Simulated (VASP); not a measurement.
**Vibrations of GaSb at several levels of theory**

Aim: the vibrations of GaSb at the zone centre, at several levels of theory. The starting structure is a cell with measured lattice constants from the literature and the atomic positions of a computed structure of the Materials Project.

Program: VASP 6.6.1. Level of theory: Kohn-Sham DFT with plane waves and PAW; LDA, PBEsol, PBE, PBEsol + D3(BJ), r2SCAN, r2SCAN + rVV10 and AM05. Results are calculated unless marked as measured.

### 1. Set-up

It takes space group F-43m (No. 216, cubic). Conventional cell: a = 6.096 Å, b = 6.096 Å, c = 6.096 Å, α = 90.00°, β = 90.00°, γ = 90.00°. Nearest to Sb lie 4 Ga at 2.64 Å. Ga has 4 Sb at 2.64 Å nearest. Farther neighbours are not listed.

### 2. Modes with LDA

LDA, the lowest rung, knows the local density alone. The cell comes from a relaxation at this level, not shown (55.45 Å³).

Contents of INCAR:

```
SYSTEM = GaSb
PREC = Accurate
ENCUT = 450
EDIFF = 1E-08
NELM = 100
ISMEAR = 0
SIGMA = 0.03
LREAL = .FALSE.
ALGO = Normal
GGA = CA
NBANDS = 15
LORBIT = 11
LWAVE = .FALSE.
LCHARG = .FALSE.
KPAR = 8
IBRION = 8
LEPSILON = .TRUE.
LPEAD = .TRUE.
ISIF = 2
```

Contents of POSCAR:

```
GaSb
1.0
    0.0000000000      3.0266897495      3.0266897495
    3.0266897495      0.0000000000      3.0266897495
    3.0266897495      3.0266897495      0.0000000000
Sb Ga
1 1
Direct
    0.2500000000      0.2500000000      0.2500000000
    0.0000000000      0.0000000000      0.0000000000
```

Contents of KPOINTS:

```
Automatic mesh
0
Gamma
10 10 10
0 0 0
```

The projector-augmented-wave data sets are Sb and Ga_d (LDA family, release 64).

On the command line:

```
mpirun -np 8 vasp_std
```

Log:

```text
[banner, memory and clock lines left out]
running    8 mpi-ranks, on    1 nodes
 distrk:  each k-point on    1 cores,    8 groups
 distr:  one band on    1 cores,    1 groups

 POSCAR found type information on POSCAR SbGa
 POSCAR found :  2 types and       2 ions
|                                                                             |
|           W    W    AA    RRRRR   N    N  II  N    N   GGGG   !!!           |
|           W    W   A  A   R    R  NN   N  II  NN   N  G    G  !!!           |
|           W    W  A    A  R    R  N N  N  II  N N  N  G       !!!           |
|           W WW W  AAAAAA  RRRRR   N  N N  II  N  N N  G  GGG   !            |
|           WW  WW  A    A  R   R   N   NN  II  N   NN  G    G                |
|           W    W  A    A  R    R  N    N  II  N    N   GGGG   !!!           |
|                                                                             |
|     For optimal performance we recommend to set                             |
|       NCORE = 2 up to number-of-cores-per-socket                            |
|     NCORE specifies how many cores store one orbital (NPAR=cpu/NCORE).      |
|     This setting can greatly improve the performance of VASP for DFT.       |
|     The default, NCORE=1 might be grossly inefficient on modern             |
|     multi-core architectures or massively parallel machines. Do your        |
|     Unfortunately you need to use the default for GW and RPA                |
|     calculations (for HF NCORE is supported but not extensively tested      |
|     yet).                                                                   |
|                                                                             |

 LDA part: xc-table for (Slater(with rela. corr.)+CA(PZ))
 , standard interpolation
 POSCAR, INCAR and KPOINTS ok, starting setup
 FFT: planning ... GRIDC
 FFT: planning ... GRID_SOFT
 FFT: planning ... GRID
 WAVECAR not read
 entering main loop
       N       E                     dE             d eps       ncg     rms          rms(c)
DAV:   1     0.775364864398E+02    0.77536E+02   -0.81430E+03  1434   0.136E+03
DAV:   2    -0.271868617754E+01   -0.80255E+02   -0.77629E+02  1627   0.285E+02
DAV:   3    -0.868984812525E+01   -0.59712E+01   -0.59562E+01  1697   0.659E+01
DAV:   4    -0.879785101800E+01   -0.10800E+00   -0.10799E+00  1785   0.100E+01
DAV:   5    -0.880042560213E+01   -0.25746E-02   -0.25745E-02  1800   0.135E+00    0.343E+00
DAV:   6    -0.870901324046E+01    0.91412E-01   -0.76209E-02  2058   0.449E+00    0.199E+00
DAV:   7    -0.867213150480E+01    0.36882E-01   -0.53650E-02  1599   0.186E+00    0.295E-01
DAV:   8    -0.867187704000E+01    0.25446E-03   -0.48449E-03  1792   0.857E-01    0.101E-01
DAV:   9    -0.867195442161E+01   -0.77382E-04   -0.34518E-04  1654   0.166E-01    0.394E-02
DAV:  10    -0.867194733936E+01    0.70823E-05   -0.17901E-05  1842   0.379E-02    0.135E-02
DAV:  11    -0.867194961381E+01   -0.22745E-05   -0.43283E-06  1608   0.196E-02    0.521E-03
DAV:  12    -0.867194958305E+01    0.30760E-07   -0.22622E-07  1809   0.357E-03    0.115E-03
DAV:  13    -0.867194959301E+01   -0.99617E-08   -0.19719E-08  1647   0.124E-03
   1 F= -.86719496E+01 E0= -.86719481E+01  d E =-.295927E-05
 Linear response reoptimize wavefunctions to high precision
DAV:   1    -0.867194959310E+01   -0.85493E-10   -0.76510E-10  1470   0.372E-04
 Linear response to external field (no local field effect), progress :
  Direction:   1
       N       E                     dE             d eps       ncg     rms          rms(c)
 change of polarisation eV/A/(eV/A) component  1 :     0.000     0.000     0.000
 dielectric tensor                  component  1 :     1.000     0.000     0.000
 Linear response to external field (no local field effect), progress :
  Direction:   2
       N       E                     dE             d eps       ncg     rms          rms(c)
 change of polarisation eV/A/(eV/A) component  2 :     0.000     0.000     0.000
 dielectric tensor                  component  2 :     0.000     1.000     0.000
 Linear response to external field (no local field effect), progress :
  Direction:   3
       N       E                     dE             d eps       ncg     rms          rms(c)
 change of polarisation eV/A/(eV/A) component  3 :     0.000     0.000     0.000
 dielectric tensor                  component  3 :     0.000     0.000     1.000
 Linear response to external field, progress :
  Direction:   1
       N       E                     dE             d eps       ncg     rms          rms(c)
 change of polarisation eV/A/(eV/A) component  1 :     0.000     0.000     0.000
 dielectric tensor                  component  1 :     1.000     0.000     0.000
 Linear response to external field, progress :
  Direction:   2
       N       E                     dE             d eps       ncg     rms          rms(c)
 change of polarisation eV/A/(eV/A) component  2 :     0.000     0.000     0.000
 dielectric tensor                  component  2 :     0.000     1.000     0.000
 Linear response to external field, progress :
  Direction:   3
       N       E                     dE             d eps       ncg     rms          rms(c)
 change of polarisation eV/A/(eV/A) component  3 :     0.000     0.000     0.000
 dielectric tensor                  component  3 :     0.000     0.000     1.000
 Linear response DOF=           2
 Linear response progress:
  Degree of freedom:   1/  2
       N       E                     dE             d eps       ncg     rms          rms(c)
RMM:   1    -0.293604599482E-01   -0.29360E-01    0.94960E-04 10141   0.141E+00
RMM:   2    -0.265217681233E-01    0.28387E-02   -0.36699E-03  9396   0.395E-01    0.683E-02
RMM:   3    -0.264539331672E-01    0.67835E-04   -0.18004E-04 10341   0.105E-01    0.365E-02
RMM:   4    -0.264720359585E-01   -0.18103E-04   -0.12380E-05 10406   0.449E-02    0.458E-03
RMM:   5    -0.264801576633E-01   -0.81217E-05   -0.98017E-07 10833   0.157E-02    0.293E-03
RMM:   6    -0.264737540666E-01    0.64036E-05   -0.20433E-06 10410   0.493E-03    0.710E-04
RMM:   7    -0.264728070840E-01    0.94698E-06   -0.21761E-07 10656   0.147E-03    0.320E-04
RMM:   8    -0.264723187058E-01    0.48838E-06   -0.18648E-08 10280   0.525E-04    0.836E-05
RMM:   9    -0.264722855300E-01    0.33176E-07    0.28730E-09 10737   0.193E-04    0.285E-05
RMM:  10    -0.264723090877E-01   -0.23558E-07   -0.11141E-08 10203   0.728E-05    0.507E-06
RMM:  11    -0.264723099297E-01   -0.84199E-09   -0.11381E-09 10512   0.271E-05    0.361E-06
 first order change of Fermi-energy   0.20493E-03
 force on displaced ion       1 direction 1 :  -8.416   0.000   0.000
 Born effective charge ion    1 direction 1 :   5.804   0.000   0.000
 Linear response progress:
  Degree of freedom:   2/  2
       N       E                     dE             d eps       ncg     rms          rms(c)
RMM:   1    -0.168313856886E+00   -0.16831E+00    0.94783E-02  6374   0.849E+00
RMM:   2    -0.166868916632E+00    0.14449E-02   -0.28065E-02  9543   0.134E+00    0.399E-02
RMM:   3    -0.166910557582E+00   -0.41641E-04   -0.34116E-03  9804   0.426E-01    0.266E-02
RMM:   4    -0.166870991379E+00    0.39566E-04   -0.18277E-03 10805   0.204E-01    0.140E-02
RMM:   5    -0.166864854300E+00    0.61371E-05   -0.13379E-04 10519   0.514E-02    0.473E-03
RMM:   6    -0.166859005418E+00    0.58489E-05    0.23791E-05 10618   0.216E-02    0.578E-04
RMM:   7    -0.166856688003E+00    0.23174E-05   -0.16657E-05 10453   0.949E-03    0.605E-04
RMM:   8    -0.166857369057E+00   -0.68105E-06    0.40143E-06 10452   0.426E-03    0.203E-04
RMM:   9    -0.166858543138E+00   -0.11741E-05    0.47975E-06 10431   0.205E-03    0.855E-05
RMM:  10    -0.166859558662E+00   -0.10155E-05   -0.12779E-07 10613   0.100E-03    0.403E-05
RMM:  11    -0.166859684507E+00   -0.12585E-06    0.47779E-07 10693   0.493E-04    0.187E-05
RMM:  12    -0.166859870364E+00   -0.18586E-06    0.15636E-07 10475   0.262E-04    0.375E-06
RMM:  13    -0.166859823691E+00    0.46673E-07    0.32219E-07 10758   0.140E-04    0.235E-06
RMM:  14    -0.166859906520E+00   -0.82829E-07    0.52249E-08 10721   0.801E-05    0.194E-06
RMM:  15    -0.166859906793E+00   -0.27302E-09    0.11313E-08 10324   0.502E-05    0.339E-07
 first order change of Fermi-energy   0.39787E-04
 force on displaced ion       2 direction 1 :  -8.370   0.000   0.000
 Born effective charge ion    2 direction 1 :   4.619   0.000   0.000
 Born effective charges drift removed
 Linear response finished
```

Wall time 72 s (8 MPI ranks of AMD EPYC 7R43, shared host); peak memory 3.7 GiB; 7.6 min of CPU time.

Lines that name or quote the potential files are left out of all logs, and their timing lines are given in words.

OUTCAR, selected parts (step 2):

```text
ion  position               nearest neighbor table
   1  0.250  0.250  0.250-   2 2.62   2 2.62   2 2.62   2 2.62
   2  0.000  0.000  0.000-   1 2.62   1 2.62   1 2.62   1 2.62

  LATTYP: Found a face centered cubic cell.
 ALAT       =     6.0533794990

 Subroutine GETGRP returns: Found 24 space group operations
 (whereof 24 operations were pure point group operations)

The static configuration has the point symmetry T_d .

 Found     47 irreducible k-points:

   k-points           NKPTS =     47   k-points in BZ     NKDIM =     47   number of bands    NBANDS=     15

   dimension x,y,z NGX =    30 NGY =   30 NGZ =   30
   dimension x,y,z NGXF=    60 NGYF=   60 NGZF=   60

   ENCUT  =  450.0 eV  33.07 Ry    5.75 a.u.   7.40  7.40  7.40*2*pi/ulx,y,z

   NELECT =      18.0000    total number of electrons

 k-points in reciprocal lattice and weights: Automatic mesh
   0.00000000  0.00000000  0.00000000       0.001
   0.10000000  0.00000000  0.00000000       0.008
   0.20000000  0.00000000  0.00000000       0.008
   0.30000000  0.00000000  0.00000000       0.008
   0.40000000  0.00000000  0.00000000       0.008
   0.50000000  0.00000000  0.00000000       0.004
   0.10000000  0.10000000  0.00000000       0.006
   0.20000000  0.10000000  0.00000000       0.024
   0.30000000  0.10000000  0.00000000       0.024
[...]
-0.30000000  0.40000000  0.20000000       0.024
  -0.30000000  0.50000000  0.20000000       0.012

 average (electrostatic) potential at core
       1 -88.3604       2 -66.6018

  Total        0.0001797      0.0001797      0.0001797      0.0000000      0.0000000      0.0000000
  in kB        0.0051926      0.0051926      0.0051926      0.0000000      0.0000000      0.0000000
  external PRESSURE =       0.0051926 kB  Pullay stress =       0.0000000 kB

  energy-cutoff  :      450.00
  volume of cell :       55.45
      direct lattice vectors                 reciprocal lattice vectors
     0.000000000  3.026689750  3.026689750    -0.165196978  0.165196978  0.165196978
     3.026689750  0.000000000  3.026689750     0.165196978 -0.165196978  0.165196978
     3.026689750  3.026689750  0.000000000     0.165196978  0.165196978 -0.165196978

 POSITION                                       TOTAL-FORCE (eV/Angst)
 -----------------------------------------------------------------------------------
      1.51334      1.51334      1.51334         0.000000      0.000000      0.000000
      0.00000      0.00000      0.00000        -0.000000     -0.000000     -0.000000
 -----------------------------------------------------------------------------------
    total drift:                               -0.000000     -0.000000      0.000000

 MACROSCOPIC STATIC DIELECTRIC TENSOR (including local field effects in DFT)
 ------------------------------------------------------
           1.000000     0.000000     0.000000
           0.000000     1.000000     0.000000
           0.000000     0.000000     1.000000
 ------------------------------------------------------

 PIEZOELECTRIC TENSOR (including local field effects)  for field in x, y, z        (C/m^2)
          XX          YY          ZZ          XY          YZ          ZX
  --------------------------------------------------------------------------------
  x     0.00000     0.00000     0.00000     0.00000     0.00000     0.00000
  y     0.00000     0.00000     0.00000     0.00000     0.00000     0.00000
  z     0.00000     0.00000     0.00000     0.00000     0.00000     0.00000

 BORN EFFECTIVE CHARGES (including local field effects) (in |e|, cummulative output)
 ---------------------------------------------------------------------------------
 ion    1
    1     0.59286     0.00000     0.00000
    2     0.00000     0.59286     0.00000
    3     0.00000     0.00000     0.59286
 ion    2
    1    -0.59286     0.00000     0.00000
    2     0.00000    -0.59286     0.00000
    3     0.00000     0.00000    -0.59286

 Eigenvectors and eigenvalues of the dynamical matrix
 ----------------------------------------------------

   1 f  =    6.799429 THz    42.722075 2PiTHz  226.804553 cm-1    28.120168 meV
             X         Y         Z           dx          dy          dz
      1.513345  1.513345  1.513345     0.000000    0.604501    0.000000
      0.000000  0.000000  0.000000     0.000000   -0.796604    0.000000

   2 f  =    6.799429 THz    42.722075 2PiTHz  226.804553 cm-1    28.120168 meV
             X         Y         Z           dx          dy          dz
      1.513345  1.513345  1.513345    -0.604501    0.000000    0.000000
      0.000000  0.000000  0.000000     0.796604    0.000000    0.000000

   3 f  =    6.799429 THz    42.722075 2PiTHz  226.804553 cm-1    28.120168 meV
             X         Y         Z           dx          dy          dz
      1.513345  1.513345  1.513345     0.000000    0.000000   -0.604501
      0.000000  0.000000  0.000000     0.000000    0.000000    0.796604

   4 f/i=    0.009051 THz     0.056868 2PiTHz    0.301902 cm-1     0.037431 meV
             X         Y         Z           dx          dy          dz
      1.513345  1.513345  1.513345     0.796604    0.000000    0.000000
      0.000000  0.000000  0.000000     0.604501    0.000000    0.000000

   5 f/i=    0.009051 THz     0.056868 2PiTHz    0.301902 cm-1     0.037431 meV
             X         Y         Z           dx          dy          dz
      1.513345  1.513345  1.513345     0.000000   -0.796604    0.000000
      0.000000  0.000000  0.000000     0.000000   -0.604501    0.000000

   6 f/i=    0.009051 THz     0.056868 2PiTHz    0.301902 cm-1     0.037431 meV
             X         Y         Z           dx          dy          dz
      1.513345  1.513345  1.513345     0.000000    0.000000    0.796604
      0.000000  0.000000  0.000000     0.000000    0.000000    0.604501

 MACROSCOPIC STATIC DIELECTRIC TENSOR IONIC CONTRIBUTION
 ------------------------------------------------------
           0.136658     0.000000     0.000000
           0.000000     0.136658    -0.000000
           0.000000    -0.000000     0.136658
 ------------------------------------------------------

 ELASTIC MODULI CONTR FROM IONIC RELAXATION (kBar)
 Direction    XX          YY          ZZ          XY          YZ          ZX
 --------------------------------------------------------------------------------
 XX          -0.0000     -0.0000      0.0000     -0.0000      0.0000     -0.0000
 YY          -0.0000     -0.0000     -0.0000     -0.0000     -0.0000     -0.0000
 ZZ           0.0000     -0.0000     -0.0000      0.0000     -0.0000     -0.0000
 XY          -0.0000     -0.0000      0.0000   -173.1727     -0.0000      0.0000
 YZ           0.0000     -0.0000     -0.0000     -0.0000   -173.1727     -0.0000
 ZX          -0.0000     -0.0000     -0.0000      0.0000     -0.0000   -173.1727
 --------------------------------------------------------------------------------

 PIEZOELECTRIC TENSOR IONIC CONTR  for field in x, y, z        (C/m^2)
          XX          YY          ZZ          XY          YZ          ZX
  --------------------------------------------------------------------------------
  x     0.00000    -0.00000    -0.00000    -0.00000    -0.14475    -0.00000
  y    -0.00000    -0.00000    -0.00000     0.00000    -0.00000    -0.14475
  z    -0.00000    -0.00000     0.00000    -0.14475    -0.00000     0.00000
```

The dielectric tensor of 1.00 in OUTCAR stands for a response that wasn't computed and is no result; nor are the Born charges and the ionic part that rest on it.

Energies printed during the response cycles are not total energies of the cell.

LDA: the zone-centre mode is T2 226.8 cm⁻¹.

(Continued in part 2 of 3.)

[Lines on the potential files, build, host, timing and source positions are cut from VASP's logs without a mark.]

[Logs are printed without paths, hosts, clocks, repeated set-up lines and the standing remarks that a program may print on its own settings, such as how far it seeks lower states.]

[Hosts, paths, dates, database ids (printed as entryN), source tags and the programs' standing remarks are cut or masked in the printed files.]
